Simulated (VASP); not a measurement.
These are PBE GGA, VASP's PBE PAW potentials (set 64) (plane waves; VASP) values and carry that method's errors.

A VASP calculation is set up with these files.

KPOINTS:
```
Regular mesh
0
Gamma
 4 4 4
```

INCAR:
```
ENCUT = 500   # plane-wave cut-off (eV)
SIGMA = 0.01   # width (eV)
LCHARG = .False.
PREC = Normal
EDIFF = 1E-8   # SCF stop (eV)
LREAL = .False.   # projection in real space or not
GGA = PE   # PBE
SYSTEM = PbO
LWAVE = .True.
ALGO = Exact
ISMEAR = 0
NELM = 1
NBANDS = 192
LASPH = .True.   # aspherical one-centre terms
LOPTICS = .True.
```

POSCAR:
```
PbO
1
    3.9800000000     0.0000000000     0.0000000000
    0.0000000000     3.9800000000     0.0000000000
    0.0000000000     0.0000000000     5.0200000000
Pb O
2 2
Direct
  0.5000000000   0.0000000000   0.7650000000
  0.0000000000   0.5000000000   0.2350000000
  0.5000000000   0.5000000000   0.0000000000
  0.0000000000   0.0000000000   0.0000000000
```

POTCAR, in this order: Pb_d_GW O_GW_new (PBE.64 set). Program: vasp_std. Read from the step before: WAVECAR.

The resulting files:

OUTCAR:
```
 ion  position               nearest neighbor table
   1  0.500  0.000  0.765-   3 2.31   4 2.31   3 2.31   4 2.31
   2  0.000  0.500  0.235-   3 2.31   4 2.31   4 2.31   3 2.31
   3  0.500  0.500  0.000-   1 2.31   2 2.31   1 2.31   2 2.31
   4  0.000  0.000  0.000-   1 2.31   2 2.31   2 2.31   1 2.31
  LATTYP: Found a simple tetragonal cell.
 ALAT       =     3.9800000000
 C/A-ratio  =     1.2613065327
 Subroutine PRICEL returns:
 Original cell was already a primitive cell.
 Subroutine GETGRP returns: Found 16 space group operations
The static configuration has the point symmetry D_2d.
 The point group associated with its full space group is D_4h.
The dynamic configuration has the point symmetry D_2d.
 Subroutine INISYM returns: Found 16 space group operations
 Subroutine IBZKPT returns following result:
 Found     18 irreducible k-points:

 Following reciprocal coordinates:
            Coordinates               Weight
  0.000000  0.000000  0.000000      1.000000
  0.250000  0.000000  0.000000      4.000000
  0.500000  0.000000  0.000000      2.000000
  0.250000  0.250000  0.000000      4.000000
  0.500000  0.250000  0.000000      4.000000
...
```

OSZICAR:
```
       N       E                     dE             d eps       ncg     rms          rms(c)
DIA:   1    -0.214003144860E+02   -0.21400E+02    0.00000E+00     0   0.000E+00
   1 F= -.21400314E+02 E0= -.21400314E+02  d E =0.000000E+00
 imaginary and real dielectric function
```

File OUTCAR:
```


 plasma frequency squared (from intraband transitions) (eV^2)
  --------------------------------------------------------------------------------------
       0.000       0.000       0.000
       0.000       0.000       0.000
       0.000       0.000       0.000

 plasma frequency squared (from interband transitions, int dw w eps(2)(w)) (eV^2)
  --------------------------------------------------------------------------------------
     866.128       0.000       0.000      -0.000       0.000      -0.000
       0.000       0.000     866.128       0.000       0.000      -0.000
       0.000       0.000       0.000       0.000     863.001       0.000
```
(Selected blocks of OUTCAR.)

**OUTCAR**
```
 val. band max:        2.7404721151   @ k =   0.0000   0.0000   0.0000

 cond. band min:       4.0040386352   @ k =   0.5000   0.5000   0.0000



 k-point     1 :       0.0000    0.0000    0.0000
  band No.  band energies     occupation
      1    -135.7014      2.00000
      2    -135.7013      2.00000
      3     -15.6802      2.00000
      4     -15.1311      2.00000
      5     -13.2346      2.00000
      6     -13.2346      2.00000
      7     -13.1709      2.00000
      8     -13.1550      2.00000
      9     -13.0752      2.00000
     10     -13.0020      2.00000
     11     -13.0020      2.00000
     12     -12.9982      2.00000
     13     -12.9729      2.00000
     14     -11.6328      2.00000
     15      -4.4451      2.00000
     16      -3.9034      2.00000
     17      -1.5504      2.00000
     18      -1.5504      2.00000
     19       1.0364      2.00000
     20       1.0562      2.00000
     21       1.0562      2.00000
     22       2.7405      2.00000
     23       5.1203      0.00000
     24       8.2048      0.00000
     25       8.4325      0.00000
     26       8.4325      0.00000
     27       9.3774      0.00000
     28       9.3774      0.00000
     29      10.3047      0.00000
     30      10.8589      0.00000
     31      12.8872      0.00000
     32      16.6073      0.00000
     33      17.7722      0.00000
     34      17.7722      0.00000
     35      18.7666      0.00000
     36      18.7666      0.00000
     37      18.7697      0.00000
     38      19.0439      0.00000
     39      19.0525      0.00000
     40      20.3207      0.00000
     41      20.3207      0.00000
     42      21.1782      0.00000
     43      21.8049      0.00000
     44      23.7121      0.00000
     45      25.3876      0.00000
     46      26.9690      0.00000
     47      26.9690      0.00000
     48      27.1298      0.00000
     49      27.1298      0.00000
     50      28.3858      0.00000
     51      28.5692      0.00000
     52      29.0731      0.00000
...
```

This step diagonalises once, starting from the orbitals of the step before, with no self-consistency loop of its own, so its total energy is only as good as the density of that step. Unless said otherwise, spin-orbit coupling is left out, though it shifts the bands of the heavy elements here.

The compound is PbO in the litharge structure. The cell was not relaxed at this level.
